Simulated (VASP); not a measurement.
Output of a VASP run:

OSZICAR:
```
...
DAV:   3    -0.237169758209E+02   -0.77223E-04   -0.85856E-04  1016   0.230E-01    0.668E-02
DAV:   4    -0.237169795066E+02   -0.36857E-05   -0.50301E-05   762   0.106E-01
  10 F= -.23716980E+02 E0= -.23719559E+02  d E =-.177549E-02
       N       E                     dE             d eps       ncg     rms          rms(c)
DAV:   1    -0.236975835582E+02    0.19392E-01   -0.64833E+00   922   0.113E+01    0.484E-01
DAV:   2    -0.237173906521E+02   -0.19807E-01   -0.20061E-01  1132   0.283E+00    0.160E-01
DAV:   3    -0.237176966270E+02   -0.30597E-03   -0.36930E-03  1010   0.569E-01    0.135E-01
DAV:   4    -0.237177152522E+02   -0.18625E-04   -0.29818E-04  1130   0.220E-01    0.104E-01
DAV:   5    -0.237177214359E+02   -0.61837E-05   -0.61574E-05   898   0.122E-01
  11 F= -.23717721E+02 E0= -.23720403E+02  d E =-.251742E-02
       N       E                     dE             d eps       ncg     rms          rms(c)
DAV:   1    -0.237138551411E+02    0.38601E-02   -0.12383E+00   912   0.491E+00    0.214E-01
DAV:   2    -0.237176178371E+02   -0.37627E-02   -0.37980E-02  1104   0.121E+00    0.647E-02
DAV:   3    -0.237176734917E+02   -0.55655E-04   -0.61466E-04  1064   0.149E-01    0.592E-02
DAV:   4    -0.237176748781E+02   -0.13865E-05   -0.16556E-05   500   0.589E-02
  12 F= -.23717675E+02 E0= -.23720326E+02  d E =-.247086E-02
       N       E                     dE             d eps       ncg     rms          rms(c)
DAV:   1    -0.237163013952E+02    0.13721E-02   -0.47682E-01   912   0.304E+00    0.139E-01
DAV:   2    -0.237177343630E+02   -0.14330E-02   -0.14459E-02  1090   0.755E-01    0.361E-02
DAV:   3    -0.237177562437E+02   -0.21881E-04   -0.24494E-04  1020   0.131E-01    0.319E-02
DAV:   4    -0.237177573498E+02   -0.11061E-05   -0.15211E-05   430   0.634E-02
  13 F= -.23717757E+02 E0= -.23720431E+02  d E =-.255334E-02
       N       E                     dE             d eps       ncg     rms          rms(c)
DAV:   1    -0.237173754307E+02    0.38081E-03   -0.11871E-01   912   0.152E+00    0.734E-02
DAV:   2    -0.237177339938E+02   -0.35856E-03   -0.36165E-03  1088   0.377E-01    0.159E-02
DAV:   3    -0.237177395419E+02   -0.55481E-05   -0.58391E-05   786   0.701E-02    0.137E-02
DAV:   4    -0.237177404400E+02   -0.89802E-06   -0.60457E-06   412   0.385E-02
  14 F= -.23717740E+02 E0= -.23720404E+02  d E =-.253643E-02
       N       E                     dE             d eps       ncg     rms          rms(c)
DAV:   1    -0.237176662656E+02    0.73276E-04   -0.29359E-02   912   0.756E-01    0.373E-02
DAV:   2    -0.237177542117E+02   -0.87946E-04   -0.89051E-04  1088   0.189E-01    0.759E-03
DAV:   3    -0.237177553275E+02   -0.11158E-05   -0.12588E-05   408   0.399E-02    0.539E-03
DAV:   4    -0.237177555786E+02   -0.25108E-06   -0.26891E-06   404   0.241E-02
  15 F= -.23717756E+02 E0= -.23720424E+02  d E =-.255157E-02
       N       E                     dE             d eps       ncg     rms          rms(c)
DAV:   1    -0.237156353993E+02    0.21199E-02   -0.86695E-01   898   0.396E+00    0.178E-01
DAV:   2    -0.237182621683E+02   -0.26268E-02   -0.26551E-02  1132   0.949E-01    0.546E-02
DAV:   3    -0.237183124400E+02   -0.50272E-04   -0.53937E-04  1010   0.164E-01    0.490E-02
DAV:   4    -0.237183136506E+02   -0.12106E-05   -0.16457E-05   502   0.469E-02
  16 F= -.23718314E+02 E0= -.23721010E+02  d E =-.558072E-03
```

File OUTCAR:
```
------------------------ aborting loop because EDIFF is reached ----------------------------------------
  FORCE on cell =-STRESS in cart. coord.  units (eV):
  Direction    XX          YY          ZZ          XY          YZ          ZX
  --------------------------------------------------------------------------------------
  Total       -0.2107890     -0.2107890      0.0335876     -0.0000000      0.0000000     -0.0000000
  in kB       -0.6903624     -0.6903625      0.1100039     -0.0000000      0.0000000     -0.0000000
  external PRESSURE =      -0.4235737 kB  Pullay stress =       0.0000000 kB
  volume of cell :      489.19
      direct lattice vectors                 reciprocal lattice vectors
     4.622609609  0.000000000  0.000000000     0.216328023  0.124897037  0.000000000
    -2.311304805  4.003297536  0.000000000     0.000000000  0.249794074  0.000000000
     0.000000000  0.000000000 26.434817294     0.000000000  0.000000000  0.037828898
 POSITION                                       TOTAL-FORCE (eV/Angst)
 -----------------------------------------------------------------------------------
      2.31131      1.33443      9.86083         0.000000      0.000000      0.003106
      4.62261      0.00000      8.94400        -0.000000      0.000000     -0.001955
     -0.00000      2.66887     13.68226        -0.000000      0.000000     -0.004987
      2.31131      1.33443     12.75256         0.000000      0.000000      0.004987
      4.62261      0.00000     17.49082         0.000000     -0.000000      0.001955
     -0.00000      2.66887     16.57399         0.000000     -0.000000     -0.003106
 -----------------------------------------------------------------------------------
    total drift:                                0.000000      0.000000      0.000000
  FREE ENERGIE OF THE ION-ELECTRON SYSTEM (eV)
  ---------------------------------------------------
  free  energy   TOTEN  =       -23.7183136506 eV

  energy  without entropy=      -23.7264037835  energy(sigma->0) =      -23.72101036

 reached required accuracy - stopping structural energy minimisation
```
(Selected blocks of OUTCAR.)

File POSCAR:
```
Sn(111) slab
1
    4.6226096094     0.0000000000     0.0000000000
   -2.3113048047     4.0032975357    -0.0000000000
   -0.0000000000    -0.0000000000    26.4348172935
Sn
6
Direct
  0.6666670000   0.3333330000   0.3750680000
  0.0000000000   0.0000000000   0.3393730000
  0.3333330000   0.6666670000   0.5178470000
  0.6666670000   0.3333330000   0.4821530000
  0.0000000000   0.0000000000   0.6606270000
  0.3333330000   0.6666670000   0.6249320000
```

Task: Reconstruct the remaining input files.

Result: This is not unique; one that fits is the input of the run itself, PBEsol GGA, plane waves, VASP's PBE PAW potentials (set 64).

File KPOINTS:
```
Automatic mesh
0
Gamma
7 7 1
0 0 0
```

INCAR:
```
IBRION  =  2   # conjugate gradients
IDIPOL  =  3
DIPOL  =  0.5 0.5 0.5
EDIFF  =  1E-5   # SCF stop (eV)
PREC  =  Normal
GGA  =  PS
LREAL  =  .False.   # projection in real space or not
LASPH  =  .True.   # aspherical one-centre terms
LCHARG  =  .False.
NELMIN  =  4
NSW  =  50
ALGO  =  Normal   # blocked Davidson
SIGMA  =  0.1
SYSTEM  =  Sn(111) slab
LDIPOL  =  .True.
ISIF  =  2
ISMEAR  =  1   # Methfessel-Paxton
EDIFFG  =  -0.03   # ionic stop
LWAVE  =  .True.
ENCUT  =  400   # plane-wave cut-off (eV)
NELM  =  100
LMAXMIX  =  4   # l cut-off of mixed one-centre charges
```

POTCAR, in this order: Sn_d (PBE.64 set). Program: vasp_std.

The cell is a thin slab with vacuum, built from Sn (diamond, grey tin, stable below 13 °C): (111) face.
